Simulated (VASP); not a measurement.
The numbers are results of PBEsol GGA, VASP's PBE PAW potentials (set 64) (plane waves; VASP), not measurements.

Gaps are without spin-orbit coupling.

Problem. Order these relaxed crystals by band gap, smallest first: Pb4Se3S, P4/mmm (123); SiO2, P4_2/mnm (136); HgI2, Cmc2_1 (36); ZnCdSe2, P3m1 (156).

Solution. Pb4Se3S, P4/mmm (123) (0.12 eV), ZnCdSe2, P3m1 (156) (0.65 eV), HgI2, Cmc2_1 (36) (1.72 eV), SiO2, P4_2/mnm (136) (5.32 eV)
